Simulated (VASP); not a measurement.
# LaN (F-43m) in VASP: a series of runs

Runs on LaN. Level: PBE. Tasks: single point.

Everything below comes from runs of VASP 6.6.1. Logs are shortened: lines on timing, memory, paths and dates and some standing lists are left out, and cuts for length are marked.

**1. The cell of the first run**

Symmetry: F-43m, No. 216, cubic system. The conventional cell has a = 5.537 Å, b = 5.537 Å, c = 5.537 Å, α = 90.00°, β = 90.00°, γ = 90.00°. Within 3.2 Å of La (site symmetry -43m) lie 4 N at 2.40 Å. N (site symmetry -43m) has 4 La at 2.40 Å within 3.2 Å.

**2. Single point, PBE (21.22 Å³/atom)**

File INCAR:

```
SYSTEM = LaN
PREC = Accurate
ENCUT = 600
EDIFF = 1E-6
ISMEAR = 0
SIGMA = 0.05
LREAL = .False.
LASPH = .True.
NELM = 200
ALGO = Normal
ISIF = 2
LWAVE = .False.
LCHARG = .False.
GGA = PE
NBANDS = 15
GGA_COMPAT = .False.
LMAXMIX = 6
```

File KPOINTS:

```
Automatic mesh
0
Gamma
  10 10 10
  0 0 0
```

File POSCAR:

```
LaN
1.0
    0.0000000000      2.7685301168      2.7685301168
    2.7685301168      0.0000000000      2.7685301168
    2.7685301168      2.7685301168      0.0000000000
La N
1 1
Direct
    0.0000000000      0.0000000000      0.0000000000
    0.2500000000      0.2500000000      0.2500000000
```

Potentials or basis: VASP PAW PBE potentials, release 64 (La, N).

Launch:

```
$ cat potpaw_PBE.64/La/POTCAR potpaw_PBE.64/N/POTCAR > POTCAR
$ mpirun -np 1 vasp_std > vasp.out
```

OUTCAR:

```text
SYSTEM = LaN
   PREC = Accurate
   ENCUT = 600
   EDIFF = 1E-6
   ISMEAR = 0
   LREAL = .False.
   LASPH = .True.
   NELM = 200
   ISIF = 2
   GGA = PE

 ion  position               nearest neighbor table
   1  0.000  0.000  0.000-   2 2.40   2 2.40   2 2.40   2 2.40
   2  0.250  0.250  0.250-   1 2.40   1 2.40   1 2.40   1 2.40

  LATTYP: Found a face centered cubic cell.
 ALAT       =     5.5370602336

  Lattice vectors:

 A1 = (   0.0000000000,   2.7685301168,   2.7685301168)
 A2 = (   2.7685301168,   0.0000000000,   2.7685301168)
 A3 = (   2.7685301168,   2.7685301168,   0.0000000000)

Analysis of symmetry for initial positions (statically):
=====================================================================
 Subroutine PRICEL returns:
 Original cell was already a primitive cell.

 Routine SETGRP: Setting up the symmetry group for a
 face centered cubic supercell.

 Subroutine GETGRP returns: Found 24 space group operations
 (whereof 24 operations were pure point group operations)
 out of a pool of 48 trial point group operations.

The static configuration has the point symmetry T_d .

Analysis of symmetry for dynamics (positions and initial velocities):
=====================================================================
 Subroutine PRICEL returns:
 Original cell was already a primitive cell.

 Routine SETGRP: Setting up the symmetry group for a
 face centered cubic supercell.

 Subroutine GETGRP returns: Found 24 space group operations
 (whereof 24 operations were pure point group operations)
 out of a pool of 48 trial point group operations.

The dynamic configuration has the point symmetry T_d .

 Subroutine INISYM returns: Found 24 space group operations
 (whereof 24 operations are pure point group operations),
 and found     1 'primitive' translations

----------------------------------------------------------------------------------------

                                     Primitive cell

  volume of cell :      42.4402

  direct lattice vectors                    reciprocal lattice vectors
     0.000000000  2.768530117  2.768530117    -0.180601250  0.180601250  0.180601250
     2.768530117  0.000000000  2.768530117     0.180601250 -0.180601250  0.180601250
     2.768530117  2.768530117  0.000000000     0.180601250  0.180601250 -0.180601250

  length of vectors
     3.915292839  3.915292839  3.915292839     0.312810541  0.312810541  0.312810541

  position of ions in fractional coordinates (direct lattice)
     0.000000000  0.000000000  0.000000000
     0.250000000  0.250000000  0.250000000

  ion indices of the primitive-cell ions
   primitive index   ion index
                 1           1
                 2           2

----------------------------------------------------------------------------------------

 KPOINTS: Automatic mesh

Automatic generation of k-mesh.
 Grid dimensions read from file:
 generate k-points for:   10   10   10

 Generating k-lattice:

  Cartesian coordinates                     Fractional coordinates (reciprocal lattice)
    -0.018060125  0.018060125  0.018060125     0.100000000  0.000000000  0.000000000
     0.018060125 -0.018060125  0.018060125     0.000000000  0.100000000  0.000000000
     0.018060125  0.018060125 -0.018060125     0.000000000  0.000000000  0.100000000

  Length of vectors
     0.031281054  0.031281054  0.031281054

  Shift w.r.t. Gamma in fractional coordinates (k-lattice)
     0.000000000  0.000000000  0.000000000

 Subroutine IBZKPT returns following result:
 ===========================================

 Found     47 irreducible k-points:

 Following reciprocal coordinates:
            Coordinates               Weight
  0.000000  0.000000  0.000000      1.000000
  0.100000  0.000000  0.000000      8.000000
  0.200000  0.000000  0.000000      8.000000
  0.300000  0.000000  0.000000      8.000000
  0.400000  0.000000  0.000000      8.000000
  0.500000  0.000000  0.000000      4.000000
[... 16 lines left out ...]
  0.300000  0.300000  0.000000      6.000000
  0.400000  0.300000  0.000000     24.000000
 [... further k-points ...]
   k-points           NKPTS =     47   k-points in BZ     NKDIM =     47   number of bands    NBANDS=     15
   number of dos      NEDOS =    301   number of ions     NIONS =      2
   total plane-waves  NPLWV =  32768
   dimension x,y,z NGX =    32 NGY =   32 NGZ =   32
   dimension x,y,z NGXF=    64 NGYF=   64 NGZF=   64
   ions per type =               1   1
   NGX,Y,Z   is equivalent  to a cutoff of  13.59, 13.59, 13.59 a.u.
   NGXF,Y,Z  is equivalent  to a cutoff of  27.17, 27.17, 27.17 a.u.
 SYSTEM =  LaN
   PREC   = accura    normal or accurate (medium, high low for compatibility)
   ISTART =      0    job   : 0-new  1-cont  2-samecut
   ICHARG =      2    charge: 1-file 2-atom 10-const
   ISPIN  =      1    spin polarized calculation?
   LNONCOLLINEAR =      F non collinear calculations
   LSORBIT =      F    spin-orbit coupling
   LASPH  =      T    aspherical Exc in radial PAW
   ENCUT  =  600.0 eV  44.10 Ry    6.64 a.u.   7.82  7.82  7.82*2*pi/ulx,y,z
   NELM   =    200;   NELMIN=  2; NELMDL= -5     # of ELM steps
   EDIFF  = 0.1E-05   stopping-criterion for ELM
   LREAL  =      F    real-space projection
   EDIFFG = 0.1E-04   stopping-criterion for IOM
   NSW    =      0    number of steps for IOM
   IBRION =     -1    ionic relax: 0-MD 1-quasi-New 2-CG
   NFREE  =      0    steps in history (QN), initial steepest desc. (CG)
   ISIF   =      2    stress and relaxation
   ISYM   =      2    0-nonsym 1-usesym 2-fastsym
   POTIM  = 0.5000    time-step for ionic-motion
   TEBEG  =    0.0;   TEEND  =   0.0 temperature during run
   PSTRESS=    0.0 pullay stress
   NELECT =      16.0000    total number of electrons
   NUPDOWN=      -1.0000    fix difference up-down
   EMIN   =  10.00;   EMAX   =-10.00  energy-range for DOS
   EFERMI =   0.00;   METHOD = LEGACY
   ISMEAR =     0;   SIGMA  =   0.05  broadening in eV -4-tet -1-fermi 0-gaus
   EFERMI_NEDOS =   21; number of points for ismear=-14 and -15
   IALGO  =     38    algorithm
   IMIX   =      4    mixing-type and parameters
     AMIX     =   0.40;   BMIX     =  1.00
     AMIX_MAG =   1.60;   BMIX_MAG =  1.00
  volume/ion in A,a.u.               =      21.22       143.20
  Fermi-wavevector in a.u.,A,eV,Ry     =   1.182648  2.234881 19.029881  1.398657
  Thomas-Fermi vector in A             =   2.318898
   LORBIT       =      0    0 simple, 1 ext, 2 COOP (PROOUT), +10 PAW based schemes
   GGA     = PE    functional components
   LHFCALC =     F    Hartree Fock is set to
   AEXX    =    0.0000 exact exchange contribution
   IVDW    =     0    specifies the selected vdW correction
   LEPSILON=     F    determine dielectric tensor
   LRPA    =     F    only Hartree local field effects (RPA)
 non-spin polarized calculation
 Gauss-broadening in eV      SIGMA  =   0.05
  energy-cutoff  :      600.00
  volume of cell :       42.44
 maximum number of plane-waves:      1428
   NGX = 15   NGY = 15   NGZ = 15

 number of electron      16.0000002 magnetization

 Free energy of the ion-electron system (eV)
  ---------------------------------------------------
  ext. energy  EPLUGINS =         0.00000000
  ---------------------------------------------------
  free energy    TOTEN  =       -15.74172563 eV

  energy without entropy =      -15.74172563  energy(sigma->0) =      -15.74172563

 E-fermi :   6.6768     XC(G=0):  -9.7275

 val. band max:        6.4281608382   @ k =   0.5000   0.5000   0.0000
 cond. band min:       7.6438979254   @ k =   0.0000   0.0000   0.0000
 fundamental gap:      1.2157370872
 Fermi energy:         6.6767920689

 k-point     1 :       0.0000    0.0000    0.0000
  band No.  band energies     occupation
      1     -24.3796      2.00000
      2      -7.7178      2.00000
      3      -7.7178      2.00000
      4      -7.7178      2.00000
      5      -5.2240      2.00000
      6       4.3503      2.00000
      7       4.3503      2.00000
      8       4.3503      2.00000
      9       7.6439      0.00000
     10      10.3675      0.00000
     11      10.3675      0.00000
     12      10.3675      0.00000
     13      11.0107      0.00000
     14      11.0107      0.00000
     15      11.0107      0.00000

 k-point     2 :       0.1000    0.0000    0.0000
  band No.  band energies     occupation
      1     -24.3641      2.00000
      2      -8.0066      2.00000
      3      -7.7370      2.00000
      4      -7.7370      2.00000
      5      -4.9865      2.00000
      6       4.3327      2.00000
      7       4.4216      2.00000
      8       4.4216      2.00000
      9       7.9742      0.00000
     10      10.3188      0.00000
     11      10.3188      0.00000
     12      10.3355      0.00000
     13      10.9541      0.00000
     14      10.9541      0.00000
     15      11.0123      0.00000

 k-point     3 :       0.2000    0.0000    0.0000
  band No.  band energies     occupation
      1     -24.3233      2.00000
      2      -8.5928      2.00000
      3      -7.7864      2.00000
      4      -7.7864      2.00000
      5      -4.5545      2.00000
      6       4.4563      2.00000
      7       4.5982      2.00000
      8       4.5982      2.00000
      9       8.6312      0.00000
     10      10.2169      0.00000
     11      10.2169      0.00000
     12      10.2921      0.00000
     13      10.8795      0.00000
     14      10.8795      0.00000
     15      11.0165      0.00000

 k-point     4 :       0.3000    0.0000    0.0000
  band No.  band energies     occupation
      1     -24.2719      2.00000
      2      -9.1546      2.00000
      3      -7.8460      2.00000
      4      -7.8460      2.00000
      5      -4.2201      2.00000
      6       4.7907      2.00000
      7       4.7907      2.00000
      8       4.8967      2.00000
      9       9.0283      0.00000
     10      10.1821      0.00000
     11      10.1821      0.00000
     12      10.3224      0.00000
     13      10.8551      0.00000
     14      10.8551      0.00000
     15      11.0216      0.00000
[... 307 lines left out ...]
 k-point    22 :      -0.2000    0.2000    0.0000
  band No.  band energies     occupation
      1     -24.2541      2.00000
      2      -9.1588      2.00000
      3      -8.1528      2.00000
      4      -7.8404      2.00000
      5      -3.9957      2.00000
      6       4.6921      2.00000
      7       4.8547      2.00000
      8       5.1288      2.00000
      9       9.2256      0.00000
     10       9.9160      0.00000
     11      10.0626      0.00000
     12      10.5910      0.00000
     13      10.7483      0.00000
     14      10.9030      0.00000
     15      11.0867      0.00000

 k-point    23 :       0.3000    0.3000    0.0000
  band No.  band energies     occupation
      1     -24.2361      2.00000
      2      -9.2668      2.00000
      3      -8.0520      2.00000
      4      -8.0520      2.00000
      5      -3.8912      2.00000
      6       3.8711      2.00000
      7       5.5873      2.00000
      8       5.5873      2.00000
      9       8.6004      0.00000
     10       9.7554      0.00000
     11      10.5862      0.00000
     12      10.6447      0.00000
     13      10.6447      0.00000
     14      11.0667      0.00000
     15      11.0667      0.00000

 k-point    24 :       0.4000    0.3000    0.0000
  band No.  band energies     occupation
      1     -24.2026      2.00000
      2      -9.4961      2.00000
      3      -8.1658      2.00000
      4      -8.1065      2.00000
      5      -3.7124      2.00000
      6       3.9609      2.00000
      7       5.8397      2.00000
      8       5.8450      2.00000
      9       8.6497      0.00000
     10       9.8601      0.00000
     11      10.5185      0.00000
     12      10.6578      0.00000
     13      10.7052      0.00000
     14      11.0160      0.00000
     15      11.0617      0.00000

 [... further k-points ...]
[... 5 lines left out ...]
  --------------------------------------------------------------------------------------
  -------------------------------------------------------------------------------------
  Total        0.9501240      0.9501240      0.9501240      0.0000000     -0.0000000      0.0000000
  in kB       35.8684929     35.8684929     35.8684929      0.0000000     -0.0000000      0.0000000
  external PRESSURE =      35.8684929 kB  Pullay stress =       0.0000000 kB

 VOLUME and BASIS-vectors are now :
 -----------------------------------------------------------------------------
  energy-cutoff  :      600.00
  volume of cell :       42.44
      direct lattice vectors                 reciprocal lattice vectors
     0.000000000  2.768530117  2.768530117    -0.180601250  0.180601250  0.180601250
     2.768530117  0.000000000  2.768530117     0.180601250 -0.180601250  0.180601250
     2.768530117  2.768530117  0.000000000     0.180601250  0.180601250 -0.180601250

 POSITION                                       TOTAL-FORCE (eV/Angst)
 -----------------------------------------------------------------------------------
      0.00000      0.00000      0.00000         0.000000      0.000000      0.000000
      1.38427      1.38427      1.38427        -0.000000     -0.000000     -0.000000
 -----------------------------------------------------------------------------------
    total drift:                               -0.000000     -0.000000     -0.000000

  FREE ENERGIE OF THE ION-ELECTRON SYSTEM (eV)
  ---------------------------------------------------
  free  energy   TOTEN  =       -15.7417256312 eV

  energy  without entropy=      -15.7417256312  energy(sigma->0) =      -15.74172563
```

Wall time 31 s (1 thread of Intel Xeon 8481C, shared host); peak memory 0.21 GiB.

Results:

```yaml
Free_energy: -15.7417 eV
Pressure: 3.6 GPa
Band_gap_on_the_k_mesh: 1.22 eV (least direct gap 2.31 eV)
```

Caveat: the cell stands under pressure; spin-orbit coupling is left out, which moves the levels of the heavy elements. A k mesh can miss the band edges.

**3. Single point, PBE (21.66 Å³/atom)**

This run uses another cell than the first one, of 21.66 Å³/atom.

File INCAR:

```
SYSTEM = LaN
PREC     = Accurate       ! precision mode
ENCUT    = 600            ! plane-wave cutoff, eV
EDIFF    = 1E-6           ! SCF threshold, eV
ISMEAR   = 0              ! smearing method
SIGMA    = 0.05           ! smearing width, eV
LREAL    = .FALSE.        ! projectors in reciprocal space
LASPH    = .TRUE.         ! aspherical terms in the spheres
NELM     = 200            ! most SCF steps
ALGO     = Normal         ! electronic algorithm
ISIF     = 2              ! what is computed and relaxed
LWAVE    = .FALSE.        ! write WAVECAR
LCHARG   = .FALSE.        ! write CHGCAR
GGA      = PE             ! functional
NBANDS   = 15             ! bands
GGA_COMPAT= .FALSE.      
LMAXMIX  = 6              ! l up to which the mixer works
```

File KPOINTS:

```
Automatic mesh
0
G
  10 10 10
  0 0 0
```

File POSCAR:

```
LaN
1.0
    0.0000000000      2.7876240313      2.7876240313
    2.7876240313      0.0000000000      2.7876240313
    2.7876240313      2.7876240313      0.0000000000
La N
1 1
Direct
    0.0000000000      0.0000000000      0.0000000000
    0.2500000000      0.2500000000      0.2500000000
```

Potentials or basis: VASP PAW PBE potentials, release 64 (La, N).

Launch:

```
$ cat potpaw_PBE.64/La/POTCAR potpaw_PBE.64/N/POTCAR > POTCAR
$ mpirun -np 1 vasp_std > vasp.out
```

Run time: 36 s. Hardware: 1 thread of Intel Xeon (Emerald Rapids), shared host; peak memory 0.21 GiB.

It converged, with:

```yaml
Free_energy: -15.7566 eV
Pressure: 1.6 GPa
Band_gap_on_the_k_mesh: 1.20 eV (least direct gap 2.28 eV)
```

Levels at points of the mesh, in eV from the valence-band top:
```
           k point  band 5  band 6  band 7  band 8  band 9  band 10  band 11  band 12
(0.00, 0.00, 0.00)  -11.61   -2.00   -2.00   -2.00    1.20     3.89     3.89     3.89
(0.50, 0.00, 0.00)  -10.44   -1.41   -1.41   -0.59    2.60     3.74     3.80     3.80
(0.50, 0.50, 0.00)  -10.04   -2.57    0.00    0.00    2.28     3.36     4.01     4.21
```

Caveat: spin-orbit coupling is left out, which moves the levels of the heavy elements.
